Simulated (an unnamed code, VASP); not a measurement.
# Cross-check of SiGe between VASP and the unnamed code

Aim: how closely do two programs agree when they are given the same cell, functional and k mesh? The cell is generated by rule, not measured, and may not be a known phase. The cell is taken from a series of runs on this material, whose earlier steps may have relaxed or scaled it; both programs get it as it stands.

Calculated with the unnamed code; plane waves, with VASP 6.6.1 beside it; zone-centre phonons at LDA.

The structure was built from a prototype and need not be the compound's stable phase.

## (1) Set-up

Symmetry: C2/m, No. 12, monoclinic system. Conventional cell: a = 7.649 Å, b = 4.587 Å, c = 8.388 Å, α = 90.00°, β = 107.86°, γ = 90.00°. Ge has 4 Si at 2.44 to 2.65 Å and 1 Ge at 2.64 Å nearest. Nearest to Ge lie 6 Si at 2.57 to 2.90 Å. Si has 5 Ge at 2.44 to 2.62 Å nearest. Nearest to Si lie 8 Ge at 2.57 to 2.65 Å. Nearest to Si lie 6 Si at 2.77 to 2.89 Å and 2 Ge at 2.90 Å. Farther neighbours are not listed.

## (2) VASP: zone-centre phonons, LDA

Second derivatives magnify differences that forces hide, and they need a tight electronic threshold.

Lines of VASP's logs that name or quote its potential files are left out.

INCAR

```
SYSTEM = SiGe
PREC = Accurate
ENCUT = 500
EDIFF = 1E-08
NELM = 120
ISMEAR = 1
SIGMA = 0.15
LREAL = .FALSE.
ALGO = Normal
GGA = CA
NBANDS = 44
LORBIT = 11
LWAVE = .FALSE.
LCHARG = .FALSE.
ISIF = 2
IBRION = 8
LASPH = .TRUE.
GGA_COMPAT = .FALSE.
KPAR = 2
```

POSCAR

```
SiGe
1.0
    3.8244834671     -2.2933518247     -0.0060573877
    3.8244834671      2.2933518247     -0.0060573877
   -2.5600924403      0.0000000000      7.9879184436
Ge Si
4 4
Direct
    0.1813834555      0.1813834555      0.5469624674
    0.8186165445      0.8186165445      0.4530375326
    0.6090894293      0.6090894293      0.8222777765
    0.3909105707      0.3909105707      0.1777222235
    0.7215787997      0.7215787997      0.1476942143
    0.5000000000      0.5000000000      0.5000000000
    0.2784212003      0.2784212003      0.8523057857
    0.0000000000      0.0000000000      0.0000000000
```

KPOINTS

```
Automatic mesh
0
Gamma
8 8 4
0 0 0
```

Potentials, in the order of the species: Ge_d and Si (LDA family, release 64).

Command:

```console
> mpirun -np 2 vasp_std
```

Numbers of over 12 decimals in the logs are rounded to 6 here.

What it wrote:

```text
[banner, memory and clock lines left out]
running    2 mpi-ranks, on    1 nodes
 distrk:  each k-point on    1 cores,    2 groups
 distr:  one band on    1 cores,    1 groups

 POSCAR found type information on POSCAR GeSi
 POSCAR found :  2 types and       8 ions
 LDA part: xc-table for (Slater(with rela. corr.)+CA(PZ))
 , standard interpolation
 POSCAR, INCAR and KPOINTS ok, starting setup
 FFT: planning ... GRIDC
 FFT: planning ... GRID_SOFT
 FFT: planning ... GRID
 WAVECAR not read
 entering main loop
       N       E                     dE             d eps       ncg     rms          rms(c)
DAV:   1     0.714194441609E+03    0.71419E+03   -0.32572E+04  8228   0.364E+03
DAV:   2     0.916643804887E+02   -0.62253E+03   -0.60604E+03  6864   0.903E+02
DAV:   3    -0.327267634924E+02   -0.12439E+03   -0.12127E+03  7536   0.215E+02
DAV:   4    -0.417571184612E+02   -0.90304E+01   -0.87985E+01  8472   0.617E+01
DAV:   5    -0.419946177645E+02   -0.23750E+00   -0.23676E+00  8004   0.108E+01    0.650E+00
DAV:   6    -0.417259564690E+02    0.26866E+00   -0.37558E-01  8704   0.381E+00    0.358E+00
DAV:   7    -0.416409970635E+02    0.84959E-01   -0.22077E-01  8588   0.249E+00    0.484E-01
DAV:   8    -0.416371445904E+02    0.38525E-02   -0.32690E-02  8152   0.147E+00    0.225E-01
DAV:   9    -0.416370872143E+02    0.57376E-04   -0.20070E-03  8700   0.219E-01    0.121E-01
DAV:  10    -0.416370706035E+02    0.16611E-04   -0.25548E-04  8756   0.175E-01    0.397E-02
DAV:  11    -0.416370692491E+02    0.13543E-05   -0.62419E-05  8960   0.689E-02    0.102E-02
DAV:  12    -0.416370674312E+02    0.18180E-05   -0.66423E-06  9000   0.214E-02    0.638E-03
DAV:  13    -0.416370671645E+02    0.26669E-06   -0.33499E-06  7972   0.132E-02    0.118E-03
DAV:  14    -0.416370671798E+02   -0.15347E-07   -0.39653E-07  7856   0.489E-03    0.679E-04
DAV:  15    -0.416370671770E+02    0.28576E-08   -0.42406E-08  7480   0.214E-03
   1 F= -.41637067E+02 E0= -.41637152E+02  d E =0.255887E-03
 Linear response reoptimize wavefunctions to high precision
DAV:   1    -0.416370671772E+02   -0.24011E-09   -0.73619E-09  4712   0.563E-04
DAV:   2    -0.416370671775E+02   -0.23647E-09   -0.14924E-09  4232   0.324E-04
DAV:   3    -0.416370671775E+02   -0.18190E-11   -0.37163E-10  4248   0.151E-04
 Linear response DOF=          15
 Linear response progress:
  Degree of freedom:   1/ 15
       N       E                     dE             d eps       ncg     rms          rms(c)
RMM:   1    -0.191975855406E+00   -0.19198E+00    0.69999E+00  8427   0.357E+01
RMM:   2    -0.199331524223E+00   -0.73557E-02   -0.15274E-02 11806   0.571E-01    0.659E-02
RMM:   3    -0.199520749027E+00   -0.18922E-03   -0.84333E-04 12119   0.153E-01    0.359E-02
RMM:   4    -0.199586093710E+00   -0.65345E-04   -0.81297E-05 12870   0.445E-02    0.580E-03
RMM:   5    -0.199586492773E+00   -0.39906E-06   -0.76964E-06 12560   0.140E-02    0.257E-03
RMM:   6    -0.199585636977E+00    0.85580E-06   -0.14405E-06 13017   0.561E-03    0.863E-04
RMM:   7    -0.199586749236E+00   -0.11123E-05   -0.40712E-07 12297   0.214E-03    0.438E-04
RMM:   8    -0.199588618144E+00   -0.18689E-05   -0.23400E-07 13333   0.971E-04    0.881E-05
RMM:   9    -0.199588779262E+00   -0.16112E-06   -0.19294E-07 13017   0.476E-04    0.437E-05
RMM:  10    -0.199588726368E+00    0.52894E-07   -0.11412E-07 13713   0.279E-04    0.184E-05
RMM:  11    -0.199588742514E+00   -0.16147E-07   -0.75158E-08 13654   0.190E-04    0.885E-06
RMM:  12    -0.199588780537E+00   -0.38022E-07   -0.33763E-08 13579   0.142E-04    0.442E-06
RMM:  13    -0.199588810173E+00   -0.29636E-07   -0.36828E-08 13758   0.118E-04    0.141E-06
RMM:  14    -0.199588809491E+00    0.68129E-09   -0.84395E-09 13611   0.104E-04    0.193E-06
 first order change of Fermi-energy  -0.48689E-01
 force on displaced ion       1 direction 1 :  -6.166   0.000  -0.030
 Linear response progress:
  Degree of freedom:   2/ 15
       N       E                     dE             d eps       ncg     rms          rms(c)
RMM:   1    -0.191868793551E+00   -0.19187E+00    0.72281E+00 14258   0.364E+01
RMM:   2    -0.199178577616E+00   -0.73098E-02   -0.15280E-02 20229   0.564E-01    0.590E-02
RMM:   3    -0.199376677728E+00   -0.19810E-03   -0.71360E-04 20342   0.138E-01    0.320E-02
RMM:   4    -0.199455987457E+00   -0.79310E-04   -0.66947E-05 21926   0.432E-02    0.517E-03
RMM:   5    -0.199453203166E+00    0.27843E-05   -0.26567E-06 21190   0.129E-02    0.209E-03
RMM:   6    -0.199453360156E+00   -0.15699E-06    0.14159E-06 22276   0.503E-03    0.619E-04
RMM:   7    -0.199454815131E+00   -0.14550E-05    0.20225E-06 20800   0.175E-03    0.285E-04
RMM:   8    -0.199456225657E+00   -0.14105E-05    0.19867E-06 22695   0.805E-04    0.703E-05
RMM:   9    -0.199456499132E+00   -0.27348E-06    0.10293E-06 22107   0.403E-04    0.350E-05
RMM:  10    -0.199456467134E+00    0.31998E-07    0.66802E-07 23559   0.242E-04    0.907E-06
[...]
RMM:   9    -0.196205760375E-01   -0.12302E-07    0.17003E-08 22325   0.810E-05    0.651E-06
RMM:  10    -0.196205840935E-01   -0.80560E-08    0.87316E-09 22501   0.566E-05    0.258E-06
 first order change of Fermi-energy  -0.32593E-04
 force on displaced ion       5 direction 2 :   0.001  -4.146  -0.004
 Linear response progress:
  Degree of freedom:   9/ 15
[...]
RMM:   1    -0.240885860007E-01   -0.24089E-01    0.14181E-02 13437   0.629E-01
RMM:   2    -0.199818249753E-01    0.41068E-02   -0.32220E-03 10848   0.238E-01    0.632E-02
RMM:   3    -0.200555642251E-01   -0.73739E-04   -0.26544E-04 11024   0.786E-02    0.319E-02
RMM:   4    -0.201358408230E-01   -0.80277E-04   -0.70570E-05 11882   0.371E-02    0.775E-03
RMM:   5    -0.201223540061E-01    0.13487E-04   -0.55795E-06 12837   0.986E-03    0.942E-04
RMM:   6    -0.201219715352E-01    0.38247E-06   -0.21608E-07 12494   0.207E-03    0.585E-04
RMM:   7    -0.201219408729E-01    0.30662E-07   -0.41556E-08 12909   0.568E-04    0.248E-04
RMM:   8    -0.201223093522E-01   -0.36848E-06   -0.13996E-08 12911   0.213E-04    0.336E-05
RMM:   9    -0.201223813697E-01   -0.72017E-07   -0.12138E-08 12600   0.900E-05    0.118E-05
RMM:  10    -0.201223625971E-01    0.18773E-07   -0.35561E-08 13367   0.527E-05    0.266E-06
RMM:  11    -0.201223633008E-01   -0.70366E-09   -0.22448E-08 12868   0.414E-05    0.635E-07
 first order change of Fermi-energy   0.99644E-04
 force on displaced ion       6 direction 2 :   0.000  -5.511   0.000
 Linear response progress:
  Degree of freedom:  12/ 15
       N       E                     dE             d eps       ncg     rms          rms(c)
RMM:   1    -0.305415744704E-01   -0.30542E-01    0.30105E-03 12573   0.119E+00
RMM:   2    -0.250915020950E-01    0.54501E-02   -0.71294E-03 10881   0.632E-01    0.709E-02
RMM:   3    -0.245616623891E-01    0.52984E-03    0.36752E-03 10907   0.281E-01    0.364E-02
RMM:   4    -0.250172970016E-01   -0.45563E-03    0.29872E-04 11085   0.835E-02    0.170E-02
RMM:   5    -0.251041222080E-01   -0.86825E-04   -0.78706E-05 11778   0.344E-02    0.374E-03
RMM:   6    -0.250969721316E-01    0.71501E-05   -0.32405E-06 11699   0.145E-02    0.178E-03
RMM:   7    -0.250974093083E-01   -0.43718E-06   -0.43288E-06 11786   0.500E-03    0.753E-04
RMM:   8    -0.250977736816E-01   -0.36437E-06   -0.91000E-07 12059   0.203E-03    0.209E-04
RMM:   9    -0.250980123986E-01   -0.23872E-06   -0.15939E-07 12237   0.649E-04    0.432E-05
RMM:  10    -0.250980533161E-01   -0.40917E-07   -0.57224E-08 12856   0.230E-04    0.212E-05
RMM:  11    -0.250980669836E-01   -0.13667E-07    0.32570E-08 13028   0.906E-05    0.865E-06
RMM:  12    -0.250980661800E-01    0.80365E-09    0.59266E-08 13428   0.512E-05    0.264E-06
 first order change of Fermi-energy  -0.57934E-04
 force on displaced ion       6 direction 3 :   0.291   0.000  -5.275
 Linear response progress:
  Degree of freedom:  13/ 15
       N       E                     dE             d eps       ncg     rms          rms(c)
RMM:   1    -0.222922797535E-01   -0.22292E-01    0.10444E-02 13372   0.471E-01
RMM:   2    -0.186683199885E-01    0.36240E-02   -0.20441E-03 10890   0.159E-01    0.551E-02
RMM:   3    -0.187034457719E-01   -0.35126E-04   -0.11661E-04 11257   0.470E-02    0.299E-02
RMM:   4    -0.187455738402E-01   -0.42128E-04   -0.35242E-05 11840   0.206E-02    0.638E-03
RMM:   5    -0.187375615050E-01    0.80123E-05   -0.17301E-06 12458   0.635E-03    0.147E-03
RMM:   6    -0.187360023374E-01    0.15592E-05   -0.15971E-07 12431   0.167E-03    0.714E-04
RMM:   7    -0.187364671148E-01   -0.46478E-06    0.16232E-08 12303   0.517E-04    0.353E-04
RMM:   8    -0.187371570439E-01   -0.68993E-06    0.10158E-08 12484   0.221E-04    0.366E-05
RMM:   9    -0.187371714175E-01   -0.14374E-07    0.39231E-08 12575   0.907E-05    0.199E-05
RMM:  10    -0.187371299472E-01    0.41470E-07   -0.88587E-09 12970   0.555E-05    0.529E-06
RMM:  11    -0.187371221253E-01    0.78219E-08   -0.18195E-08 13127   0.418E-05    0.136E-06
 first order change of Fermi-energy   0.11913E-03
 force on displaced ion       8 direction 1 :  -1.241   0.000   0.088
 Linear response progress:
  Degree of freedom:  14/ 15
       N       E                     dE             d eps       ncg     rms          rms(c)
RMM:   1    -0.220963333588E-01   -0.22096E-01    0.39798E-03 13300   0.434E-01
RMM:   2    -0.183913263228E-01    0.37050E-02   -0.18725E-03 10857   0.138E-01    0.449E-02
RMM:   3    -0.184150363180E-01   -0.23710E-04   -0.81820E-05 11414   0.332E-02    0.247E-02
RMM:   4    -0.184349963674E-01   -0.19960E-04   -0.24485E-05 12668   0.151E-02    0.459E-03
RMM:   5    -0.184243589817E-01    0.10637E-04   -0.12893E-06 12261   0.404E-03    0.981E-04
RMM:   6    -0.184242120742E-01    0.14691E-06   -0.74043E-08 12196   0.952E-04    0.647E-04
RMM:   7    -0.184250163855E-01   -0.80431E-06   -0.30999E-08 12655   0.331E-04    0.230E-04
RMM:   8    -0.184255097640E-01   -0.49338E-06    0.11029E-08 12243   0.160E-04    0.297E-05
RMM:   9    -0.184253900619E-01    0.11970E-06    0.32450E-08 13406   0.749E-05    0.215E-05
RMM:  10    -0.184253946762E-01   -0.46142E-08   -0.37173E-08 13045   0.499E-05    0.258E-06
 first order change of Fermi-energy   0.15034E-03
 force on displaced ion       8 direction 2 :  -0.000  -0.996  -0.000
 Linear response progress:
  Degree of freedom:  15/ 15
       N       E                     dE             d eps       ncg     rms          rms(c)
RMM:   1    -0.260514863692E-01   -0.26051E-01    0.31542E-03 13373   0.649E-01
RMM:   2    -0.230844691464E-01    0.29670E-02   -0.27518E-03 10942   0.311E-01    0.453E-02
RMM:   3    -0.230833475753E-01    0.11216E-05   -0.18492E-04 11273   0.115E-01    0.265E-02
RMM:   4    -0.231248832049E-01   -0.41536E-04   -0.38968E-04 11487   0.592E-02    0.108E-02
RMM:   5    -0.231177528978E-01    0.71303E-05   -0.13219E-04 11443   0.218E-02    0.281E-03
RMM:   6    -0.231099553274E-01    0.77976E-05   -0.65778E-05 11883   0.857E-03    0.126E-03
RMM:   7    -0.231067806294E-01    0.31747E-05   -0.35221E-05 11647   0.423E-03    0.446E-04
RMM:   8    -0.231047624336E-01    0.20182E-05   -0.14117E-05 12346   0.211E-03    0.168E-04
RMM:   9    -0.231037583852E-01    0.10040E-05   -0.31595E-06 12010   0.715E-04    0.637E-05
RMM:  10    -0.231036031918E-01    0.15519E-06   -0.15956E-06 12136   0.379E-04    0.163E-05
RMM:  11    -0.231034654465E-01    0.13775E-06   -0.71079E-07 12288   0.180E-04    0.496E-06
RMM:  12    -0.231034143818E-01    0.51065E-07   -0.34564E-07 12537   0.104E-04    0.251E-06
RMM:  13    -0.231033903649E-01    0.24017E-07   -0.58617E-08 12611   0.706E-05    0.114E-06
RMM:  14    -0.231033856784E-01    0.46865E-08   -0.15952E-08 12282   0.525E-05    0.315E-07
 first order change of Fermi-energy  -0.19618E-03
 force on displaced ion       8 direction 3 :   0.087   0.000  -0.560
 Linear response finished
```

Hardware: 2 MPI ranks of Intel Xeon Platinum 8488C (Sapphire Rapids), shared host.

(Part 1 of 2 ends here.)

[Lines on the potential files, build, host, timing and source positions are cut from VASP's logs without a mark.]

[Logs are printed without paths, hosts, clocks, repeated set-up lines and the standing remarks that a program may print on its own settings, such as how far it seeks lower states.]

[Hosts, paths, dates, database ids (printed as entryN), source tags and the programs' standing remarks are cut or masked in the printed files.]
